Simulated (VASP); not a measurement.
A 71-atom supercell of ZnO (wurtzite) holds Li on the Zn site with a neighbouring O vacancy in charge state +1. It is relaxed twice, with the total moment held at 0 and at 2 μB. Level of theory: PBE GGA, VASP's PBE PAW potentials (set 64) (plane waves; VASP 6.6.1). Settings: PREC = Normal, LREAL = Auto, ISYM = 0, NELECT = 630.0, EDIFF = 1E-5, 400 eV cut-off, 1×1×1 Γ-centred mesh, Gaussian smearing of 0.050 eV, potentials Zn O Li.

The cell is charged, with a uniform compensating background. The supercell is sampled at Γ alone, which is coarse: total energies, pressure and levels can be off, energies of defects by several tenths of an eV.

Problem. Which spin state lies lower, and by how much?

Solution. The state with 0 μB lies lower, by 0.65 eV at this level. It has a closed shell, and reaching 2 μB means lifting an electron across the gap. PBE makes the gap of ZnO far too small, so this splitting is likely much too small as well.

The cell is a supercell with a defect, built from ZnO (wurtzite).
